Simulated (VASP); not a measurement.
A 71-atom supercell of AlN (wurtzite) holds N vacancy in charge state -2. It is relaxed twice, with the total moment held at 1 and at 3 μB. Computed with PBE GGA, VASP's PBE PAW potentials (set 64) (plane waves; VASP). Run with PREC = Normal, LREAL = Auto, ISYM = 0, NELECT = 285.0, EDIFF = 1E-5, 400 eV cut-off, 1×1×1 Γ-centred mesh, Gaussian smearing of 0.050 eV, potentials Al N.

The cell is charged, with a uniform compensating background. The supercell is sampled at Γ alone, which is coarse: total energies, pressure and levels can be off, energies of defects by several tenths of an eV.

Problem. Which spin state lies lower, and by how much?

Solution. The state with 1 μB lies lower, by 0.29 eV.

The cell is a supercell with a defect, built from AlN (wurtzite).
